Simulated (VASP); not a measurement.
Level of theory: LDA (Ceperley-Alder, Perdew-Zunger), VASP's LDA PAW potentials (set 64) (plane waves; VASP). For the first row: Run with 400 eV cut-off, 6×6×6 Γ-centred mesh, tetrahedra with Blöchl corrections, potentials Fe Si.

```csv
system,energy (eV/atom)
FeSi (B20),-8.3194
Fe (bcc),-9.2253
Si (diamond),-5.9588
```

The references are the elements' solids at the same level; no temperature or zero-point terms are added.

Problem. What is the formation energy per atom of FeSi?

Solution. The references average (4×(-9.2253) + 4×(-5.9588))/8 = -7.5921 eV, so the formation energy is -8.3194 − (-7.5921) = -0.727 eV/atom.
